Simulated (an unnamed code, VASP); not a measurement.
# CdF2 in two plane-wave programs, part 2 of 3

Aim: how closely do two programs agree when they are given the same cell, functional and k mesh? The cell is taken from a series of runs on this material, whose earlier steps may have relaxed, scaled, displaced or heated it; both programs get it as it stands.

VASP 6.6.1 and the unnamed code.

So far: Starting point; the unnamed code: zone-centre phonons, PBE, pair 1.

**3. VASP: zone-centre phonons, PBE, pair 1**

Level of this step: PBE; plane waves and PAW (Cd, F) (VASP).

The same cell, functional and mesh now go to VASP, with its own data sets.

Lines of VASP's logs that name or quote its potential files are left out.

File INCAR:

```
SYSTEM = CdF2
PREC = Accurate
ENCUT = 600
EDIFF = 1E-08
NELM = 120
ISMEAR = 0
SIGMA = 0.01
LREAL = .FALSE.
ALGO = Normal
GGA = PE
NBANDS = 19
LORBIT = 11
LWAVE = .FALSE.
LCHARG = .FALSE.
ISIF = 2
IBRION = 8
LASPH = .TRUE.
GGA_COMPAT = .FALSE.
EFERMI = MIDGAP
NELMDL = -8
KPAR = 2
```

File POSCAR:

```
CdF2
1.0
    3.4471208473      0.0000000000      0.0000000000
   -1.7235604236      2.9852942237      0.0000000000
    0.0000000000      0.0000000000     27.6000000000
Cd F
1 2
Direct
    0.0000000000      0.0000000000      0.3623188406
    0.3333333333      0.6666666667      0.4008601765
    0.6666666667      0.3333333333      0.3237775047
```

File KPOINTS:

```
Automatic mesh
0
Gamma
9 9 1
0 0 0
```

Potentials, in the order of the species: Cd and F (PBE family, release 64).

On the command line:

```console
mpirun -np 2 vasp_std
```

Numbers of over 12 decimals in the logs are rounded to 6 here.

The log of the run:

```text
[banner, memory and clock lines left out]
running    2 mpi-ranks, on    1 nodes
 distrk:  each k-point on    1 cores,    2 groups
 distr:  one band on    1 cores,    1 groups

 POSCAR found type information on POSCAR CdF
 POSCAR found :  2 types and       3 ions
 LDA part: xc-table for (Slater+PW92), standard interpolation
 POSCAR, INCAR and KPOINTS ok, starting setup
 FFT: planning ... GRIDC
 FFT: planning ... GRID_SOFT
 FFT: planning ... GRID
 WAVECAR not read
 entering main loop
       N       E                     dE             d eps       ncg     rms          rms(c)
DAV:   1     0.263056720020E+03    0.26306E+03   -0.10796E+04   480   0.114E+03
DAV:   2     0.187060597978E+02   -0.24435E+03   -0.23444E+03   657   0.273E+02
DAV:   3    -0.120330099771E+02   -0.30739E+02   -0.30677E+02   521   0.114E+02
DAV:   4    -0.124706737688E+02   -0.43766E+00   -0.43744E+00   529   0.157E+01
DAV:   5    -0.124739618720E+02   -0.32881E-02   -0.32880E-02   530   0.121E+00
DAV:   6    -0.124740016743E+02   -0.39802E-04   -0.39802E-04   535   0.135E-01
DAV:   7    -0.124740023408E+02   -0.66646E-06   -0.66633E-06   541   0.147E-02
DAV:   8    -0.124740023526E+02   -0.11780E-07   -0.11893E-07   557   0.186E-03    0.107E+01
DAV:   9    -0.106286518318E+02    0.18454E+01   -0.71000E+00   631   0.413E+01    0.789E+00
DAV:  10    -0.106620140907E+02   -0.33362E-01   -0.90104E-01   489   0.897E+00    0.501E+00
DAV:  11    -0.106465935479E+02    0.15421E-01   -0.28278E-01   547   0.463E+00    0.101E+00
DAV:  12    -0.106295324251E+02    0.17061E-01   -0.83059E-02   559   0.306E+00    0.147E-01
DAV:  13    -0.106305721712E+02   -0.10397E-02   -0.51085E-03   532   0.769E-01    0.164E-01
DAV:  14    -0.106308812943E+02   -0.30912E-03   -0.34962E-04   556   0.201E-01    0.619E-02
[...]
DAV:  22    -0.106315030678E+02   -0.24927E-05   -0.14051E-07   510   0.156E-03    0.420E-04
DAV:  23    -0.106315038009E+02   -0.73315E-06   -0.16768E-08   446   0.915E-04    0.193E-04
DAV:  24    -0.106315052445E+02   -0.14436E-05   -0.28481E-08   410   0.714E-04    0.159E-04
DAV:  25    -0.106315053481E+02   -0.10352E-06   -0.22223E-10   456   0.121E-04    0.130E-04
DAV:  26    -0.106315056221E+02   -0.27402E-06   -0.15998E-09   413   0.199E-04    0.271E-05
DAV:  27    -0.106315056621E+02   -0.39988E-07   -0.73043E-11   453   0.886E-05    0.487E-05
DAV:  28    -0.106315056754E+02   -0.13383E-07    0.10025E-10   398   0.494E-05    0.161E-05
DAV:  29    -0.106315056818E+02   -0.63947E-08    0.11227E-10   388   0.294E-05
   1 F= -.10631506E+02 E0= -.10631506E+02  d E =0.000000E+00
 Linear response reoptimize wavefunctions to high precision
DAV:   1    -0.106315056821E+02   -0.24284E-09    0.11547E-10   427   0.949E-06
DAV:   2    -0.106315056820E+02    0.78217E-10    0.10328E-10   431   0.146E-06
 Linear response DOF=           4
 Linear response progress:
  Degree of freedom:   1/  4
       N       E                     dE             d eps       ncg     rms          rms(c)
RMM:   1    -0.434982896940E+00   -0.43498E+00   -0.22862E-01  1651   0.323E+00
RMM:   2    -0.431741247973E+00    0.32416E-02   -0.80120E-03  1501   0.578E-01    0.136E-01
RMM:   3    -0.430858634827E+00    0.88261E-03   -0.37655E-04  1475   0.120E-01    0.662E-02
RMM:   4    -0.430190472251E+00    0.66816E-03   -0.13073E-04  1588   0.774E-02    0.172E-02
RMM:   5    -0.429997177196E+00    0.19330E-03   -0.68190E-06  1628   0.212E-02    0.481E-03
RMM:   7    -0.430001273987E+00   -0.11927E-05   -0.32227E-08  1704   0.130E-03    0.272E-04
RMM:   9    -0.429999431483E+00    0.74677E-06    0.29290E-09  1645   0.132E-04    0.109E-05
RMM:  10    -0.429999439586E+00   -0.81026E-08    0.92822E-09  1725   0.443E-05    0.341E-06
 first order change of Fermi-energy  -0.11993E-04
 force on displaced ion       1 direction 1 :  -8.394   0.000   0.000
 Linear response progress:
  Degree of freedom:   2/  4
       N       E                     dE             d eps       ncg     rms          rms(c)
RMM:   1    -0.467423058260E+00   -0.46742E+00   -0.23693E-01   901   0.324E+00
RMM:   2    -0.464115784821E+00    0.33073E-02   -0.48251E-03   760   0.512E-01    0.130E-01
RMM:   3    -0.462619178156E+00    0.14966E-02   -0.52001E-04   861   0.154E-01    0.813E-02
RMM:   4    -0.461830066309E+00    0.78911E-03   -0.20984E-04   861   0.983E-02    0.410E-02
RMM:   5    -0.461106260747E+00    0.72381E-03   -0.24447E-04   864   0.903E-02    0.143E-02
RMM:   6    -0.461100545399E+00    0.57153E-05   -0.69810E-05   858   0.417E-02    0.527E-03
RMM:   7    -0.461172918831E+00   -0.72373E-04   -0.72857E-06   864   0.123E-02    0.283E-03
RMM:   8    -0.461188193999E+00   -0.15275E-04   -0.43791E-06   870   0.809E-03    0.132E-03
RMM:   9    -0.461193400123E+00   -0.52061E-05   -0.44346E-06   892   0.725E-03    0.489E-04
RMM:  10    -0.461190924182E+00    0.24759E-05   -0.79760E-07   885   0.282E-03    0.331E-04
RMM:  11    -0.461192143599E+00   -0.12194E-05   -0.27710E-07   884   0.166E-03    0.136E-04
RMM:  12    -0.461191704847E+00    0.43875E-06    0.17271E-08   888   0.814E-04    0.757E-05
RMM:  13    -0.461191927565E+00   -0.22272E-06    0.97232E-08   894   0.549E-04    0.398E-05
RMM:  14    -0.461192093313E+00   -0.16575E-06    0.47909E-07   883   0.373E-04    0.146E-05
RMM:  15    -0.461192135676E+00   -0.42363E-07    0.33875E-07   873   0.222E-04    0.102E-05
RMM:  16    -0.461192078104E+00    0.57572E-07    0.18794E-07   881   0.255E-04    0.308E-06
RMM:  17    -0.461192069577E+00    0.85272E-08    0.15843E-07   798   0.150E-04    0.158E-06
RMM:  18    -0.461192085914E+00   -0.16337E-07    0.58049E-08   806   0.154E-04    0.653E-07
RMM:  19    -0.461192083247E+00    0.26673E-08    0.93019E-08   780   0.136E-04    0.362E-07
 first order change of Fermi-energy  -0.33199E-03
 force on displaced ion       1 direction 3 :   0.000  -0.000 -11.221
 Linear response progress:
  Degree of freedom:   3/  4
       N       E                     dE             d eps       ncg     rms          rms(c)
RMM:   1    -0.529249585603E+00   -0.52925E+00    0.71245E-01  3190   0.480E+00
RMM:   2    -0.527158556045E+00    0.20910E-02   -0.72423E-03  2409   0.679E-01    0.157E-01
RMM:   3    -0.528336898502E+00   -0.11783E-02   -0.37921E-04  2165   0.142E-01    0.898E-02
RMM:   4    -0.529801600418E+00   -0.14647E-02   -0.19806E-04  2283   0.984E-02    0.116E-02
RMM:   5    -0.529791511252E+00    0.10089E-04   -0.88853E-06  2588   0.169E-02    0.413E-03
RMM:   6    -0.529733689633E+00    0.57822E-04   -0.58993E-07  2524   0.559E-03    0.681E-04
RMM:   7    -0.529744069267E+00   -0.10380E-04   -0.59624E-08  2707   0.133E-03    0.335E-04
RMM:   8    -0.529747221414E+00   -0.31521E-05   -0.24273E-08  2657   0.711E-04    0.598E-05
RMM:   9    -0.529747232442E+00   -0.11028E-07   -0.54888E-10  2821   0.149E-04    0.224E-05
RMM:  10    -0.529747261322E+00   -0.28880E-07    0.19574E-08  2812   0.970E-05    0.414E-06
RMM:  11    -0.529747245676E+00    0.15645E-07    0.28724E-08  2814   0.711E-05    0.231E-06
RMM:  12    -0.529747247558E+00   -0.18811E-08    0.49580E-08  2543   0.682E-05    0.551E-07
 first order change of Fermi-energy  -0.31704E+00
 force on displaced ion       2 direction 1 :  -4.124   0.000  -0.000
 Linear response progress:
  Degree of freedom:   4/  4
       N       E                     dE             d eps       ncg     rms          rms(c)
RMM:   1    -0.567779642898E+00   -0.56778E+00    0.62958E-01   895   0.469E+00
RMM:   2    -0.562931774055E+00    0.48479E-02   -0.80084E-03   704   0.712E-01    0.195E-01
RMM:   3    -0.563801158138E+00   -0.86938E-03   -0.64942E-04   803   0.178E-01    0.107E-01
RMM:   4    -0.564719941244E+00   -0.91878E-03   -0.26471E-04   748   0.103E-01    0.155E-02
RMM:   5    -0.564776605185E+00   -0.56664E-04   -0.33362E-05   842   0.315E-02    0.828E-03
RMM:   6    -0.564731900280E+00    0.44705E-04   -0.63297E-06   815   0.136E-02    0.423E-03
RMM:   7    -0.564621908708E+00    0.10999E-03   -0.33382E-06   840   0.867E-03    0.206E-03
RMM:   8    -0.564574069805E+00    0.47839E-04   -0.98792E-07   837   0.427E-03    0.123E-03
RMM:   9    -0.564549675346E+00    0.24394E-04   -0.19320E-06   866   0.560E-03    0.707E-04
RMM:  10    -0.564546093882E+00    0.35815E-05   -0.73144E-07   881   0.291E-03    0.375E-04
RMM:  11    -0.564536228983E+00    0.98649E-05   -0.41391E-07   873   0.210E-03    0.173E-04
RMM:  12    -0.564534249044E+00    0.19799E-05   -0.97824E-08   896   0.984E-04    0.136E-04
RMM:  13    -0.564532552789E+00    0.16963E-05   -0.23857E-08   897   0.623E-04    0.729E-05
RMM:  14    -0.564532037735E+00    0.51505E-06   -0.29385E-08   891   0.265E-04    0.413E-05
RMM:  15    -0.564531639074E+00    0.39866E-06   -0.68452E-08   897   0.322E-04    0.139E-05
RMM:  16    -0.564531465443E+00    0.17363E-06   -0.16140E-07   890   0.190E-04    0.105E-05
RMM:  17    -0.564531415253E+00    0.50191E-07   -0.11314E-07   889   0.139E-04    0.362E-06
RMM:  18    -0.564531363686E+00    0.51567E-07   -0.81150E-08   892   0.126E-04    0.329E-06
RMM:  19    -0.564531346493E+00    0.17193E-07   -0.69425E-08   836   0.854E-05    0.146E-06
RMM:  20    -0.564531345829E+00    0.66400E-09   -0.16945E-08   803   0.834E-05    0.995E-07
 first order change of Fermi-energy  -0.23496E+01
 force on displaced ion       2 direction 3 :  -0.000   0.000  -6.137
 Linear response finished
```

From OUTCAR (step 3):

```text
ion  position               nearest neighbor table
   1  0.000  0.000  0.362-   2 2.26   3 2.26   2 2.26   3 2.26   3 2.26   2 2.26
   2  0.333  0.667  0.401-   1 2.26   1 2.26   1 2.26
   3  0.667  0.333  0.324-   1 2.26   1 2.26   1 2.26

  LATTYP: Found a hexagonal cell.
 ALAT       =     3.4471208473
 C/A-ratio  =     8.0066818724

 Subroutine GETGRP returns: Found 12 space group operations
 (whereof  6 operations were pure point group operations)

The static configuration has the point symmetry C_3v.
 The point group associated with its full space group is D_3d.

 Found     12 irreducible k-points:

   k-points           NKPTS =     12   k-points in BZ     NKDIM =     12   number of bands    NBANDS=     19

   dimension x,y,z NGX =    28 NGY =   28 NGZ =  224
   dimension x,y,z NGXF=    56 NGYF=   56 NGZF=  448

   ENCUT  =  600.0 eV  44.10 Ry    6.64 a.u.   6.88  6.88 55.12*2*pi/ulx,y,z

   NELECT =      26.0000    total number of electrons

 k-points in reciprocal lattice and weights: Automatic mesh
   0.00000000  0.00000000  0.00000000       0.012
   0.11111111 -0.00000000  0.00000000       0.074
   0.22222222  0.00000000  0.00000000       0.074
   0.33333333  0.00000000  0.00000000       0.074
   0.44444444  0.00000000  0.00000000       0.074
   0.11111111  0.11111111  0.00000000       0.074
   0.22222222  0.11111111  0.00000000       0.148
   0.33333333  0.11111111  0.00000000       0.148
   0.44444444  0.11111111  0.00000000       0.074
   0.22222222  0.22222222  0.00000000       0.074
   0.33333333  0.22222222  0.00000000       0.148
   0.33333333  0.33333333  0.00000000       0.025

 average (electrostatic) potential at core
       1 -45.7118       2 -84.4058       3 -84.4058

  Total        1.4469276      1.4469276      0.0484977      0.0000000      0.0000000      0.0000000
  in kB        8.1621515      8.1621515      0.2735769      0.0000000      0.0000000      0.0000000
  external PRESSURE =       5.5326266 kB  Pullay stress =       0.0000000 kB

  energy-cutoff  :      600.00
  volume of cell :      284.02
      direct lattice vectors                 reciprocal lattice vectors
     3.447120847  0.000000000  0.000000000     0.290097169  0.167487679  0.000000000
    -1.723560424  2.985294224  0.000000000     0.000000000  0.334975358  0.000000000
     0.000000000  0.000000000 27.600000000     0.000000000  0.000000000  0.036231884

 POSITION                                       TOTAL-FORCE (eV/Angst)
 -----------------------------------------------------------------------------------
      0.00000      0.00000     10.00000         0.000000     -0.000000     -0.000000
     -0.00000      1.99020     11.06374        -0.000000      0.000000      0.079319
      1.72356      0.99510      8.93626         0.000000     -0.000000     -0.079319
 -----------------------------------------------------------------------------------
    total drift:                                0.000000     -0.000000     -0.000018

 Eigenvectors and eigenvalues of the dynamical matrix
 ----------------------------------------------------

   1 f  =    9.840678 THz    61.830806 2PiTHz  328.249700 cm-1    40.697758 meV
             X         Y         Z           dx          dy          dz
      0.000000  0.000000 10.000000    -0.000000    0.000000    0.501921
     -0.000000  1.990196 11.063741     0.000000   -0.000000   -0.611586
      1.723560  0.995098  8.936259     0.000000   -0.000000   -0.611586

   2 f  =    9.243853 THz    58.080841 2PiTHz  308.341744 cm-1    38.229487 meV
             X         Y         Z           dx          dy          dz
      0.000000  0.000000 10.000000    -0.000000    0.000000    0.000000
     -0.000000  1.990196 11.063741     0.000000   -0.000000   -0.707107
      1.723560  0.995098  8.936259    -0.000000   -0.000000    0.707107

   3 f  =    8.489014 THz    53.338047 2PiTHz  283.163024 cm-1    35.107725 meV
             X         Y         Z           dx          dy          dz
      0.000000  0.000000 10.000000     0.270582    0.424314    0.000000
     -0.000000  1.990196 11.063741    -0.328541   -0.515201    0.000000
      1.723560  0.995098  8.936259    -0.328541   -0.515201    0.000000

   4 f  =    8.489014 THz    53.338047 2PiTHz  283.163024 cm-1    35.107725 meV
             X         Y         Z           dx          dy          dz
      0.000000  0.000000 10.000000    -0.424314    0.270582    0.000000
     -0.000000  1.990196 11.063741     0.515201   -0.328541    0.000000
      1.723560  0.995098  8.936259     0.515201   -0.328541    0.000000

   5 f  =    7.230587 THz    45.431121 2PiTHz  241.186435 cm-1    29.903293 meV
             X         Y         Z           dx          dy          dz
      0.000000  0.000000 10.000000     0.000000   -0.000000    0.000000
     -0.000000  1.990196 11.063741     0.380197    0.596196    0.000000
      1.723560  0.995098  8.936259    -0.380197   -0.596196    0.000000

   6 f  =    7.230587 THz    45.431121 2PiTHz  241.186435 cm-1    29.903293 meV
             X         Y         Z           dx          dy          dz
      0.000000  0.000000 10.000000    -0.000000   -0.000000    0.000000
     -0.000000  1.990196 11.063741    -0.596196    0.380197    0.000000
      1.723560  0.995098  8.936259     0.596196   -0.380197    0.000000

   7 f/i=    0.006207 THz     0.038999 2PiTHz    0.207039 cm-1     0.025670 meV
             X         Y         Z           dx          dy          dz
      0.000000  0.000000 10.000000     0.012273    0.864056   -0.000000
     -0.000000  1.990196 11.063741     0.005054    0.355813   -0.000000
      1.723560  0.995098  8.936259     0.005054    0.355813    0.000000

   8 f/i=    0.006207 THz     0.038999 2PiTHz    0.207039 cm-1     0.025670 meV
             X         Y         Z           dx          dy          dz
      0.000000  0.000000 10.000000    -0.864056    0.012273    0.000000
     -0.000000  1.990196 11.063741    -0.355813    0.005054   -0.000000
      1.723560  0.995098  8.936259    -0.355813    0.005054    0.000000

   9 f/i=    0.007886 THz     0.049550 2PiTHz    0.263055 cm-1     0.032615 meV
             X         Y         Z           dx          dy          dz
      0.000000  0.000000 10.000000    -0.000000   -0.000000   -0.864913
     -0.000000  1.990196 11.063741    -0.000000    0.000000   -0.354912
      1.723560  0.995098  8.936259    -0.000000   -0.000000   -0.354912

 ELASTIC MODULI CONTR FROM IONIC RELAXATION (kBar)
 Direction    XX          YY          ZZ          XY          YZ          ZX
 --------------------------------------------------------------------------------
 XX        -118.6254    -91.1242    -92.0086     -0.0000     28.6142      0.0000
 YY         -91.1242   -118.6254    -92.0086     -0.0000    -28.6142     -0.0000
 ZZ         -92.0086    -92.0086    -80.7209     -0.0000      0.0000      0.0000
 XY          -0.0000     -0.0000     -0.0000    -13.7506     -0.0000     24.7835
 YZ          28.6142    -28.6142      0.0000     -0.0000    -59.5446     -0.0000
 ZX           0.0000     -0.0000      0.0000     24.7835     -0.0000    -44.6688
 --------------------------------------------------------------------------------
```

**4. Side by side**

Known differences besides the potentials themselves: fixed occupations in the unnamed code, narrow Gaussian smearing in VASP; the unnamed code cuts the interaction across the vacuum, VASP repeats the sheet without a dipole correction; the data sets hold 34 valence electrons in the unnamed code (on its PAW soft_1 files) and 26 in VASP; the cutoff is 420 eV in the unnamed code and 600 eV in VASP. Total energies have different zeros and are not compared.

The two programs side by side:

```csv
quantity,unnamed code,VASP,difference
optical mode 1 to 2 (cm⁻¹),231.5,241.2,-4.02 %
optical mode 3 to 4 (cm⁻¹),269.9,283.2,-4.69 %
optical mode 5 (cm⁻¹),304.9,308.3,-1.12 %
optical mode 6 (cm⁻¹),328.8,328.2,+0.17 %
```

Modes are paired by rising frequency, not by their patterns, so a pair may set unlike modes beside each other; they are those without the splitting of longitudinal modes. Where the cell holds vacuum, a pressure given here is an average over it and none of the material.

**5. The unnamed code: zone-centre phonons, PBE, pair 2**

Second derivatives magnify differences that forces hide, and they need a tight electronic threshold.

The cell is taken from a series of runs on this material, whose earlier steps may have relaxed, scaled, displaced or heated it; both programs get it as it stands.

File input.yaml:

```yaml
crystal:
  lattice:
    - [3.4826581757, 0.0, 0.0]
    - [-1.7413290878, 3.0160704528, 0.0]
    - [0.0, 0.0, 27.6]
  atoms:
    - { symbol: Cd, position: [0.0, 0.0, 0.3623188406] }
    - { symbol: F, position: [0.3333333333, 0.6666666667, 0.4000038239] }
    - { symbol: F, position: [0.6666666667, 0.3333333333, 0.3246338573] }
  periodic: [true, true, false]
kpoints:
  mp_grid: { grid: [9, 9, 1] }
hamiltonian:
  xc: pbe
  pseudopotentials: { kind: paw, paw: { folder: soft_1 } }
scf:
  occupations: { method: fixed }
output:
  eigenvalues: true
phonons:
  method: dfpt
```

On the command line:

```console
dft run input.yaml --threads 4 --pin off --max-ram 16384MiB --backend cpu --events-out ev --progress --plain --runs-dir out
```

The log of the run:

```text
[...]
Crystal: 3 atoms, lattice volume = 289.909 Å³
Basis set: ecut = 420 eV, 5691 PW (Γ), exchange–correlation on 48×48×384 points (8 copies of the dense FFT grid, shifted against one another)
Bands: 21, of which v1, the nominal top of the filled ones, is band 17 counted from 1 (16 counted from 0)
Symmetry: 12 space group operations
[...]
k-point 24: bands = [... 13 lower, -10.5981, -10.0173, -9.2687, -9.1489, -2.0361, 0.9366 (0.9366°), 1.7324, 2.4663]
  ° read free of the cell's end (the report's vacuum.weakly_bound_levels)
[...]
ASR residual: 1.025e-4 → 0.000e0 eV/Å²; symmetrization residual: 7.304e-6 eV/Å²
[...]
ASR residual per site (eV/Å²): 7.71e-5 1.01e-4 1.02e-4
  Γ frequencies (cm⁻¹): 0.00 0.00 0.00 230.77 230.77 264.90 264.90 298.94 320.12
[...]
[key lines of the parts left out:]
SCF converged after 9 iterations
Free energy (F): -9872.018427 eV
Fermi energy:    -8.900908 eV
```

The job ended after 21 s (4 threads of Arm Neoverse V2, shared host; peak memory 0.92 GiB).

(Continued in part 3 of 3.)

[Lines on the potential files, build, host, timing and source positions are cut from VASP's logs without a mark.]

[Logs are printed without paths, hosts, clocks, repeated set-up lines and the standing remarks that a program may print on its own settings, such as how far it seeks lower states.]

[Hosts, paths, dates, database ids (printed as entryN), source tags and the programs' standing remarks are cut or masked in the printed files.]

[VASP runs that did not converge can be left out without a line of their own.]
